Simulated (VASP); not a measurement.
Level of theory: PBEsol GGA, VASP's PBE PAW potentials (set 64) (plane waves; VASP).

VASP input:

### INCAR
```
# general
SYSTEM              = InP
PREC                = Accurate
ENCUT               = 500
LREAL               = .False.
LASPH               = .True.   # aspherical one-centre terms

# electronic loop
EDIFF               = 1E-6   # SCF stop (eV)
NELM                = 100   # most electronic steps
ALGO                = Normal
LMAXMIX             = 4   # l cut-off of mixed one-centre charges

# smearing
ISMEAR              = 0   # Gaussian
SIGMA               = 0.05   # width (eV)

# functional
GGA                 = PS   # PBEsol

# ions
IBRION              = 2   # conjugate gradients
NSW                 = 30
ISIF                = 3
EDIFFG              = -0.01   # ionic stop

# output
LWAVE               = .False.
LCHARG              = .False.

# other
LATTICE_CONSTRAINTS = .FALSE. .FALSE. .TRUE.
```

File KPOINTS:
```
K-points
0
Gamma
  4 5 5
0 0 0
```

File POSCAR:
```
InP
1.0
  5.6708897352   0.0000000000   0.0000000000
  0.0000000000   4.0434323993   0.0000000000
  0.0000000000   0.0000000000   4.2685306978
In P
2 2
Cartesian
  0.0000000000   0.0000000000   0.0000000000
  2.8354448676   2.0217161997   2.1342653489
  1.4177224338   0.0000000000   2.1342653489
  4.2531673014   2.0217161997   0.0000000000
```

POTCAR, in this order: In_d P (PBE.64 set). Program: vasp_std.

The run wrote:

**OUTCAR**
```
 ion  position               nearest neighbor table
   1  0.000  0.000  0.000-   4 2.47   4 2.47   3 2.56   3 2.56
   2  0.500  0.500  0.500-   3 2.47   3 2.47   4 2.56   4 2.56
   3  0.250  0.000  0.500-   2 2.47   2 2.47   1 2.56   1 2.56
   4  0.750  0.500  0.000-   1 2.47   1 2.47   2 2.56   2 2.56
  LATTYP: Found a simple orthorhombic cell.
 ALAT       =     4.0434323993
 B/A-ratio  =     1.0556701031
 C/A-ratio  =     1.4024940138
 Subroutine PRICEL returns following result:
  LATTYP: Found a body centered orthorhombic cell.
 ALAT       =     4.0434323993
 B/A-ratio  =     1.0556701031
 C/A-ratio  =     1.4024940138
 Subroutine GETGRP returns: Found  4 space group operations
The static configuration has the point symmetry C_2v.
The dynamic configuration has the point symmetry C_2v.
 Subroutine INISYM returns: Found  4 space group operations
 Subroutine IBZKPT returns following result:
 Found     27 irreducible k-points:

 Following reciprocal coordinates:
            Coordinates               Weight
  0.000000  0.000000  0.000000      1.000000
  0.250000  0.000000  0.000000      2.000000
  0.500000  0.000000  0.000000      1.000000
  0.000000  0.200000  0.000000      2.000000
  0.250000  0.200000  0.000000      4.000000
  0.500000  0.200000  0.000000      2.000000
  0.000000  0.400000  0.000000      2.000000
  0.250000  0.400000  0.000000      4.000000
  0.500000  0.400000  0.000000      2.000000
  0.000000  0.000000  0.200000      2.000000
  0.250000  0.000000  0.200000      4.000000
  0.500000  0.000000  0.200000      2.000000
  0.000000  0.200000  0.200000      4.000000
  0.250000  0.200000  0.200000      8.000000
  0.500000  0.200000  0.200000      4.000000
  0.000000  0.400000  0.200000      4.000000
  0.250000  0.400000  0.200000      8.000000
...
```

File OSZICAR:
```
       N       E                     dE             d eps       ncg     rms          rms(c)
DAV:   1     0.291070304722E+03    0.29107E+03   -0.16522E+04  1188   0.180E+03
DAV:   2     0.109503165784E+02   -0.28012E+03   -0.27528E+03  1188   0.416E+02
DAV:   3    -0.178754955396E+02   -0.28826E+02   -0.28648E+02  1498   0.150E+02
DAV:   4    -0.189801119173E+02   -0.11046E+01   -0.11030E+01  1448   0.311E+01
DAV:   5    -0.190397504870E+02   -0.59639E-01   -0.59634E-01  1892   0.632E+00    0.825E+00
DAV:   6    -0.182537598469E+02    0.78599E+00   -0.17278E+00  1626   0.204E+01    0.467E+00
DAV:   7    -0.181896371202E+02    0.64123E-01   -0.66752E-01  1890   0.590E+00    0.159E+00
DAV:   8    -0.181820496063E+02    0.75875E-02   -0.88001E-02  1784   0.378E+00    0.628E-01
DAV:   9    -0.181812127096E+02    0.83690E-03   -0.12970E-02  1674   0.193E+00    0.241E-01
DAV:  10    -0.181812128580E+02   -0.14835E-06   -0.10346E-03  1712   0.399E-01    0.133E-01
DAV:  11    -0.181812552182E+02   -0.42360E-04   -0.42272E-04  1856   0.200E-01    0.996E-02
DAV:  12    -0.181812522437E+02    0.29746E-05   -0.44964E-05  1324   0.453E-02    0.293E-02
DAV:  13    -0.181812548418E+02   -0.25981E-05   -0.85702E-06  1254   0.159E-02    0.542E-03
DAV:  14    -0.181812535277E+02    0.13140E-05   -0.43175E-06  1138   0.123E-02    0.760E-03
DAV:  15    -0.181812536807E+02   -0.15298E-06   -0.32498E-07   744   0.441E-03
   1 F= -.18181254E+02 E0= -.18181254E+02  d E =-.181813E+02
       N       E                     dE             d eps       ncg     rms          rms(c)
DAV:   1    -0.182507382882E+02   -0.69485E-01   -0.94046E+00  1740   0.248E+01    0.206E+00
DAV:   2    -0.182204889734E+02    0.30249E-01   -0.35216E-01  1788   0.788E+00    0.678E-01
DAV:   3    -0.182085071036E+02    0.11982E-01   -0.27778E-02  1758   0.236E+00    0.374E-01
DAV:   4    -0.182069372663E+02    0.15698E-02   -0.59400E-03  1772   0.827E-01    0.204E-01
DAV:   5    -0.182068559734E+02    0.81293E-04   -0.71044E-04  1680   0.314E-01    0.643E-02
DAV:   6    -0.182068615016E+02   -0.55282E-05   -0.73879E-05  1550   0.861E-02    0.322E-02
DAV:   7    -0.182068635022E+02   -0.20005E-05   -0.49926E-06  1430   0.247E-02    0.521E-03
DAV:   8    -0.182068634183E+02    0.83827E-07   -0.87954E-07   702   0.139E-02
   2 F= -.18206863E+02 E0= -.18206863E+02  d E =-.256097E-01
       N       E                     dE             d eps       ncg     rms          rms(c)
DAV:   1    -0.182087014749E+02   -0.18380E-02   -0.20641E-01  1816   0.401E+00    0.292E-01
DAV:   2    -0.182079781653E+02    0.72331E-03   -0.65255E-03  1624   0.118E+00    0.983E-02
DAV:   3    -0.182077119477E+02    0.26622E-03   -0.78963E-04  1814   0.408E-01    0.522E-02
DAV:   4    -0.182076856371E+02    0.26311E-04   -0.11918E-04  1670   0.105E-01    0.281E-02
DAV:   5    -0.182076792454E+02    0.63917E-05   -0.10972E-05  1668   0.577E-02    0.810E-03
DAV:   6    -0.182076791238E+02    0.12169E-06   -0.28657E-06   944   0.163E-02
   3 F= -.18207679E+02 E0= -.18207679E+02  d E =-.264254E-01
       N       E                     dE             d eps       ncg     rms          rms(c)
DAV:   1    -0.182276752909E+02   -0.19996E-01   -0.81809E-01  1734   0.116E+01    0.860E-01
DAV:   2    -0.182145866553E+02    0.13089E-01   -0.42702E-02  1646   0.360E+00    0.345E-01
DAV:   3    -0.182113793566E+02    0.32073E-02   -0.97446E-03  1680   0.162E+00    0.168E-01
DAV:   4    -0.182112627615E+02    0.11660E-03   -0.11577E-03  1524   0.336E-01    0.778E-02
DAV:   5    -0.182112124749E+02    0.50287E-04   -0.98575E-05  1986   0.152E-01    0.487E-02
DAV:   6    -0.182112097798E+02    0.26951E-05   -0.26764E-05  1794   0.462E-02    0.133E-02
DAV:   7    -0.182112097477E+02    0.32147E-07   -0.18932E-06   760   0.260E-02
   4 F= -.18211210E+02 E0= -.18211210E+02  d E =-.353062E-02
       N       E                     dE             d eps       ncg     rms          rms(c)
DAV:   1    -0.182206341818E+02   -0.94244E-02   -0.44081E-01  1742   0.843E+00    0.631E-01
DAV:   2    -0.182135558653E+02    0.70783E-02   -0.22476E-02  1640   0.264E+00    0.253E-01
DAV:   3    -0.182118280852E+02    0.17278E-02   -0.51265E-03  1680   0.118E+00    0.122E-01
DAV:   4    -0.182117629720E+02    0.65113E-04   -0.61882E-04  1524   0.245E-01    0.577E-02
DAV:   5    -0.182117350124E+02    0.27960E-04   -0.50773E-05  1948   0.108E-01    0.354E-02
DAV:   6    -0.182117329205E+02    0.20919E-05   -0.14206E-05  1738   0.339E-02    0.935E-03
DAV:   7    -0.182117329239E+02   -0.33328E-08   -0.90229E-07   678   0.176E-02
   5 F= -.18211733E+02 E0= -.18211733E+02  d E =-.405380E-02
       N       E                     dE             d eps       ncg     rms          rms(c)
DAV:   1    -0.182120476282E+02   -0.31471E-03   -0.13876E-02  1748   0.148E+00    0.113E-01
DAV:   2    -0.182118203969E+02    0.22723E-03   -0.71916E-04  1586   0.473E-01    0.454E-02
DAV:   3    -0.182117674327E+02    0.52964E-04   -0.16657E-04  1692   0.209E-01    0.227E-02
DAV:   4    -0.182117674036E+02    0.29037E-07   -0.19510E-05  1498   0.439E-02    0.114E-02
DAV:   5    -0.182117672854E+02    0.11827E-06   -0.87365E-07   696   0.203E-02
   6 F= -.18211767E+02 E0= -.18211767E+02  d E =-.408816E-02
```

### OUTCAR
```
------------------------ aborting loop because EDIFF is reached ----------------------------------------
  FORCE on cell =-STRESS in cart. coord.  units (eV):
  Direction    XX          YY          ZZ          XY          YZ          ZX
  --------------------------------------------------------------------------------------
  Total        2.0097106      2.8166537     -0.0357417      0.0000000      0.0000000      0.0000000
  in kB       32.9096813     46.1236429     -0.5852830      0.0000000      0.0000000      0.0000000
  external PRESSURE =      26.1493470 kB  Pullay stress =       0.0000000 kB
  volume of cell :       97.84
      direct lattice vectors                 reciprocal lattice vectors
     5.670889735  0.000000000  0.000000000     0.176339172  0.000000000  0.000000000
     0.000000000  4.043432399  0.000000000     0.000000000  0.247314633  0.000000000
     0.000000000  0.000000000  4.266964628     0.000000000  0.000000000  0.234358634
  FREE ENERGIE OF THE ION-ELECTRON SYSTEM (eV)
  ---------------------------------------------------
  free  energy   TOTEN  =       -18.2117672854 eV

  energy  without entropy=      -18.2117672854  energy(sigma->0) =      -18.21176729

 reached required accuracy - stopping structural energy minimisation
```
(Selected blocks of OUTCAR.)

File CONTCAR:
```
InP
   1.00000000000000
     5.6708897352000003    0.0000000000000000    0.0000000000000000
     0.0000000000000000    4.0434323993000003    0.0000000000000000
     0.0000000000000000    0.0000000000000000    4.2669646275481599
  In              P
     2     2
Direct
     0.0052235483534212    0.0000000000000000    0.0000000000000000
     0.5052235483534212    0.5000000000000000    0.5000000000000000
     0.2447764516465788    0.0000000000000000    0.5000000000000000
     0.7447764516465788    0.5000000000000000    0.0000000000000000
```

The compound is InP in the zinc blende structure. This is a bulk cell without vacuum, strained like a (110) film: the first two axes are held compressed by roughly 3 % and the third relaxes. The two in-plane strains aren't quite equal, as the held axes have a ratio of 1.402 and not the √2 of cubic zinc blende. Symmetry was kept, so distortions that lower it aren't found.
